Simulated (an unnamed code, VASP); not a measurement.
# Si2O (amorphous SiO0.5) in two plane-wave programs, part 3 of 3

Aim: how closely do two programs agree when they are given the same cell, functional and k mesh? Of the first pair: The cell is taken from a series of runs on this material, whose earlier steps may have relaxed, scaled, displaced or heated it; both programs get it as it stands.

VASP 6.6.1 and the unnamed code.

So far. Step 6 (VASP: single point, PBE, pair 2): The run ends at a pressure of 0.08 GPa, with forces up to 0.088 eV/Å.

## 9. VASP: single point, PBE, start cell, pair 3

Level of this step: PBE; plane waves and PAW (Si, O) (VASP).

The same cell, functional, mesh and smearing now go to VASP, with its own data sets.

INCAR

```
SYSTEM = Si2O
PREC = Accurate
ENCUT = 520
EDIFF = 1E-06
NELM = 120
ISMEAR = 0
SIGMA = 0.05
LREAL = Auto
ALGO = Normal
GGA = PE
NBANDS = 200
LORBIT = 11
LWAVE = .FALSE.
LCHARG = .FALSE.
ISIF = 2
LASPH = .TRUE.
GGA_COMPAT = .FALSE.
EFERMI = MIDGAP
NCORE = 2
```

POSCAR

```
Si2O
1.0
   10.4839000000      0.0000000000      0.0000000000
    0.0000000000     10.4839000000      0.0000000000
    0.0000000000      0.0000000000     10.4839000000
Si O
44 22
Direct
    0.5861559153      0.0198208682      0.7060731216
    0.0459943342      0.6043552495      0.8197235762
    0.3492974943      0.7251499919      0.2470263928
    0.8106906781      0.5135207318      0.1702229132
    0.8183023493      0.4980303131      0.9425595437
    0.0378103568      0.5352779023      0.5392363529
    0.0723585689      0.9408426254      0.0961092723
    0.3752229609      0.0489798644      0.3070231498
    0.5066816738      0.4565762741      0.3978958212
    0.6435677563      0.3606673089      0.2502313071
    0.9883631091      0.2569940576      0.3232003358
    0.5521800093      0.7237764572      0.6341628592
    0.6453419052      0.3931456805      0.8493308788
    0.7130457177      0.0015356881      0.4120794742
    0.6669178455      0.1566306432      0.8609773081
    0.2468165473      0.6622153969      0.9210694493
    0.8979482826      0.8155934337      0.0507730902
    0.5207317887      0.0980646515      0.4591230363
    0.3781894142      0.1348639342      0.9008765822
    0.5650473583      0.1305716384      0.1111895382
    0.0668453534      0.4048207251      0.0095288967
    0.4764352960      0.8152023579      0.8992359713
    0.4955312431      0.8649357586      0.1271282633
    0.7805873768      0.0814010054      0.0404048112
    0.7727467832      0.2228846136      0.3957401349
    0.6384360782      0.8136094392      0.2993924017
    0.1562872595      0.0866471447      0.4666488616
    0.5055275232      0.6719827545      0.4169440762
    0.8284035521      0.7195986226      0.2395482597
    0.4429935425      0.3883764630      0.0430469577
    0.9936092485      0.7543471418      0.3849521647
    0.1710909108      0.8687225174      0.2912656550
    0.4219136009      0.5541926192      0.8237774111
    0.1471971308      0.3532177911      0.5272560784
    0.3483054970      0.1436011408      0.6708858345
    0.6363280840      0.3621743817      0.6271425710
    0.0266408493      0.4831980465      0.2612958918
    0.1248485773      0.9911483322      0.7357758086
    0.2277110617      0.9510964431      0.9268878948
    0.2819942960      0.5411917321      0.1198122836
    0.9479296827      0.7827812169      0.6141607608
    0.7333244308      0.8698385143      0.6019038717
    0.9863218840      0.1497915852      0.1223399689
    0.3533990214      0.3630996099      0.6114136915
    0.0385734316      0.2556109845      0.0212134797
    0.9784240597      0.4990223104      0.9167389998
    0.0069630576      0.6355459323      0.6666412308
    0.1239615029      0.4790297504      0.1350928567
    0.7375404191      0.2781598451      0.5421646525
    0.4828737397      0.0897280592      0.6119573823
    0.4740506872      0.0153759574      0.1810967293
    0.0215187096      0.5904100573      0.3877373878
    0.3118686748      0.8102137563      0.9165005389
    0.0057516764      0.9148980818      0.6844781045
    0.5286486899      0.1305239462      0.9599862647
    0.2306679766      0.0052938315      0.3603525406
    0.2089966520      0.0717767243      0.6198647450
    0.1031963296      0.2298858249      0.4334741842
    0.4983260046      0.3880998483      0.5489655567
    0.3429639733      0.4688045479      0.7191789315
    0.3581968542      0.2743540095      0.9681130114
    0.5098293574      0.4492889097      0.9064184130
    0.5498430927      0.2913610393      0.1315540972
    0.4897700283      0.6960673032      0.7828002938
    0.7980140978      0.9224811377      0.0119421208
    0.5128244260      0.9481204514      0.8230906437
```

KPOINTS

```
Automatic mesh
0
Gamma
1 1 1
0 0 0
```

PAW data sets: Si and O (PBE family, release 64).

On the command line:

```bash
$ mpirun -np 8 vasp_gam
```

Numbers of over 12 decimals in the logs are rounded to 6 here.

Log:

```text
[... set-up lines as in an earlier step ...]
 entering main loop
       N       E                     dE             d eps       ncg     rms          rms(c)
DAV:   1     0.238109846165E+04    0.23811E+04   -0.15659E+05   400   0.142E+03
DAV:   2    -0.119672564350E+03   -0.25008E+04   -0.23965E+04   504   0.304E+02
DAV:   3    -0.400189211332E+03   -0.28052E+03   -0.27476E+03   488   0.103E+02
DAV:   4    -0.409113948243E+03   -0.89247E+01   -0.87896E+01   488   0.192E+01
[...]
DAV:  19    -0.374206712112E+03   -0.11079E-04   -0.90152E-06   392   0.530E-03    0.509E-03
DAV:  20    -0.374206716097E+03   -0.39846E-05   -0.51754E-06   392   0.494E-03    0.231E-03
DAV:  21    -0.374206716769E+03   -0.67219E-06   -0.13284E-06   336   0.238E-03
   1 F= -.37420672E+03 E0= -.37417982E+03  d E =-.537965E-01
```

From OUTCAR (step 9):

```text
  Total       63.7837009     54.7231267     75.0114324    -12.0859985     -1.7139658     -8.7003146
  in kB       88.6853098     76.0874232    104.2964273    -16.8044579     -2.3831101    -12.0969791
  external PRESSURE =      89.6897201 kB  Pullay stress =       0.0000000 kB

 POSITION                                       TOTAL-FORCE (eV/Angst)
 -----------------------------------------------------------------------------------
      6.14520      0.20780      7.40240         4.981094     -1.804541      1.433212
      0.48220      6.33600      8.59390         2.779532      3.250520      1.815590
      3.66200      7.60240      2.58980         0.242499      0.411300      0.384121
      8.49920      5.38370      1.78460        -0.019423     -1.445159     -0.513646
      8.57900      5.22130      9.88170        -3.639917      1.291286      1.435485
      0.39640      5.61180      5.65330         0.679836     -3.407804     -0.067428
      0.75860      9.86370      1.00760         1.444566      0.446880      0.322044
      3.93380      0.51350      3.21880         1.768076      2.488208      1.340716
      5.31200      4.78670      4.17150        -0.728248      0.172051     -2.896680
      6.74710      3.78120      2.62340         1.795957      1.254710      2.357543
     10.36190      2.69430      3.38840        -2.662984      1.095688     -1.731391
      5.78900      7.58800      6.64850         2.161415     -0.419866     -3.626481
      6.76570      4.12170      8.90430         4.618063     -3.049774     -2.001615
      7.47550      0.01610      4.32020        -0.018415     -0.773074      0.168653
[...]
-----------------------------------------------------------------------------------
    total drift:                               -0.031511     -0.009703      0.011884

  FREE ENERGIE OF THE ION-ELECTRON SYSTEM (eV)
  ---------------------------------------------------
  free  energy   TOTEN  =      -374.2067167689 eV

  energy  without entropy=     -374.1529203114  energy(sigma->0) =     -374.17981854

[... 1 part as in an earlier step ...]

[... 2 further parts left out ...]
[key lines of the parts left out:]
E-fermi :   5.7336
```

The run ends at a pressure of 8.97 GPa, with forces up to 5.9 eV/Å.

## 10. Differences

What differs besides the data sets and the points named for the pairs above, as far as they apply: the cutoff is 420 eV in the unnamed code and 520 eV in VASP (PREC = Accurate, projectors in real space). Total energies have different zeros and are not compared.

Forces on 9 of the 66 atoms, those with the largest forces and the largest differences (eV/Å; atoms numbered as in POSCAR):

```
atom         unnamed x, y, z            VASP x, y, z
 Si1    4.917, -1.819, 1.450    4.981, -1.805, 1.433
 Si2     2.751, 3.220, 1.796     2.780, 3.251, 1.816
Si13   4.588, -3.035, -1.981   4.618, -3.050, -2.002
Si17   1.814, -2.554, -0.271   1.869, -2.627, -0.249
Si18   -0.121, 0.524, -4.695   -0.103, 0.533, -4.721
Si27   -3.741, -1.975, 1.421   -3.788, -2.006, 1.464
Si35    -1.166, 4.457, 2.442    -1.173, 4.491, 2.462
Si38     0.614, 0.853, 3.847     0.657, 0.891, 3.901
Si44  -3.010, -3.285, -0.960  -3.049, -3.343, -1.006
```

The forces differ by 24 meV/Å r.m.s., which is 1.4 % of the r.m.s. force of 1.714 eV/Å (both taken over all components).

## 11. Outcome

```
r.m.s. force difference (single point, PBE, pair 1)             : 1.3 % of the r.m.s. force
r.m.s. force difference (single point, PBE, pair 2)             : 18 meV/Å
r.m.s. force difference (single point, PBE, start cell, pair 3) : 1.4 % of the r.m.s. force
```

**Reading.** The r.m.s. force difference is 18 meV/Å (single point, PBE, pair 2), beyond the 12 meV/Å picked in this series as the mark of a large difference. What causes the difference of the single point, PBE, pair 2 pair stays open here. 1 further pair of this series is not shown here. How closely two codes agree says nothing of how well the functional describes the real material.

[Lines on the potential files, build, host, timing and source positions are cut from VASP's logs without a mark.]

[Logs are printed without paths, hosts, clocks, repeated set-up lines and the standing remarks that a program may print on its own settings, such as how far it seeks lower states.]

[Hosts, paths, dates, database ids (printed as entryN), source tags and the programs' standing remarks are cut or masked in the printed files.]

[VASP runs that did not converge can be left out without a line of their own.]
